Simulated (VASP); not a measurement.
All values below come from optB86b-vdW, VASP's PBE PAW potentials (set 64) (plane waves; VASP 6.6.1).

VASP input:

INCAR:
```
! general
SYSTEM    =  Ni3Al
PREC      =  Accurate
ENCUT     =  520
LREAL     =  .FALSE.
LASPH     =  .TRUE.

! electronic loop
EDIFF     =  1E-7
NELM      =  100
ALGO      =  Normal
LMAXMIX   =  4

! smearing
ISMEAR    =  1
SIGMA     =  0.1

! functional
GGA       =  MK
LUSE_VDW  =  .TRUE.
AGGAC     =  0.0
PARAM1    =  0.1234
PARAM2    =  1.0

! spin
ISPIN     =  2
MAGMOM    =  -0.0 0.2 0.2 0.2

! ions
ISIF      =  2

! output
LWAVE     =  .FALSE.
LCHARG    =  .FALSE.
LORBIT    =  10
```

### KPOINTS
```
Automatic mesh
0
Gamma
9 9 9
0 0 0
```

File POSCAR:
```
Ni3Al
1
    3.5771328791     0.0000000000     0.0000000000
    0.0000000000     3.5771328791     0.0000000000
    0.0000000000     0.0000000000     3.5771328791
Al Ni
1 3
Direct
  0.0000000000   0.0000000000   0.0000000000
  0.0000000000   0.5000000000   0.5000000000
  0.5000000000   0.0000000000   0.5000000000
  0.5000000000   0.5000000000   0.0000000000
```

POTCAR, in this order: Al Ni (PBE.64 set). Program: vasp_std.

Task: What does the run give for the energy per atom (σ→0), cell moment, pressure, band gap (on the k-mesh)?

Result: 
```yaml
energy per atom (σ→0): -3.228 eV/atom
cell_moment: 0.00 μB
band gap (on the k-mesh): none (metal, semimetal or under 0.01 eV)
pressure: -55.4 kbar
```

**OSZICAR**
```
...
DAV:  13    -0.129109851524E+02    0.13882E-02   -0.56729E-03  3440   0.116E+00    0.122E-01
DAV:  14    -0.129113254710E+02   -0.34032E-03   -0.89715E-04  3332   0.592E-01    0.839E-02
DAV:  15    -0.129112580969E+02    0.67374E-04   -0.55752E-04  3372   0.428E-01    0.527E-02
DAV:  16    -0.129112594892E+02   -0.13924E-05   -0.39968E-05  3204   0.114E-01    0.337E-02
DAV:  17    -0.129112478690E+02    0.11620E-04   -0.28820E-05  3540   0.897E-02    0.653E-03
DAV:  18    -0.129112493929E+02   -0.15240E-05   -0.39658E-06  3204   0.275E-02    0.327E-03
DAV:  19    -0.129112494094E+02   -0.16500E-07   -0.42090E-07  2748   0.126E-02
   1 F= -.12911249E+02 E0= -.12911238E+02  d E =-.337150E-04  mag=    -0.0001
```

The compound is Ni3Al in the L1_2 structure. It is a weak itinerant ferromagnet, but this run lost its starting moments of 0.2 μB per Ni and ended non-magnetic. The zero moment is therefore the solution found from this start on a 9×9×9 mesh, not evidence that the ground state is non-magnetic. This cell is one point of a volume scan, at 1.03 of the reference volume.
